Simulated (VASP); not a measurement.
Data:

```yaml
crystal:
  lattice:
    - [4.12725, 0.00000, 0.00000]
    - [0.00000, 6.21795, 0.00000]
    - [0.00000, 0.00000, 6.43907]
  atoms:
    - { symbol: Ca, position: [0.00000, 0.00000, 0.00000] }
    - { symbol: Ca, position: [0.50000, 0.50000, 0.50000] }
    - { symbol: Cl, position: [0.00000, 0.27756, 0.32773] }
    - { symbol: Cl, position: [0.50000, 0.77756, 0.17227] }
    - { symbol: Cl, position: [0.50000, 0.22244, 0.82773] }
    - { symbol: Cl, position: [0.00000, 0.72244, 0.67227] }
```

Method: PBEsol GGA, VASP's PBE PAW potentials (set 64) (plane waves; VASP). Numerical set-up: 400 eV cut-off, 6×4×4 Γ-centred mesh, tetrahedra with Blöchl corrections, potentials Ca_sv Cl.

**Question.** Tabulate the total density of states (states/eV per cell) from the upper valence bands to the onset of the conduction band, against energy (eV; zero at the valence-band maximum or, without a gap, the Fermi level).

**Answer.** 
(E (eV), DOS (states/eV)): (-9.98, 0.00); (-9.75, 0.00); (-9.52, 0.00); (-9.29, 0.00); (-9.06, 0.00); (-8.83, 0.00); (-8.60, 0.00); (-8.37, 0.00); (-8.02, 0.00); (-7.79, 0.00); (-7.56, 0.00); (-7.33, 0.00); (-7.10, 0.00); (-6.87, 0.00); (-6.64, 0.00); (-6.41, 0.00); (-6.18, 0.00); (-5.95, 0.00); (-5.72, 0.00); (-5.49, 0.00); (-5.26, 0.00); (-5.03, 0.00); (-4.80, 0.00); (-4.57, 0.00); (-4.22, 0.00); (-3.99, 0.00); (-3.76, 0.00); (-3.53, 0.00); (-3.30, 0.00); (-3.07, 0.00); (-2.84, 0.00); (-2.61, 0.79); (-2.38, 4.54); (-2.15, 7.50); (-1.92, 5.60); (-1.69, 8.88); (-1.46, 9.74); (-1.22, 17.1); (-0.99, 14.4); (-0.76, 7.96); (-0.42, 13.9); (-0.19, 6.00); (0.04, 0.06); (0.27, 0.00); (0.50, 0.00); (0.73, 0.00); (0.96, 0.00); (1.19, 0.00); (1.42, 0.00); (1.65, 0.00); (1.88, 0.00); (2.12, 0.00); (2.35, 0.00); (2.58, 0.00); (2.81, 0.00); (3.04, 0.00); (3.38, 0.00); (3.61, 0.00); (3.84, 0.00); (4.07, 0.00); (4.30, 0.00); (4.53, 0.00); (4.76, 0.00); (4.99, 0.00); (5.23, 0.00); (5.46, 0.17)
Within 2 eV below the valence-band maximum the largest weight inside VASP's projection spheres is Cl p.

The compound is CaCl2 in the sg58 structure. It was relaxed first.
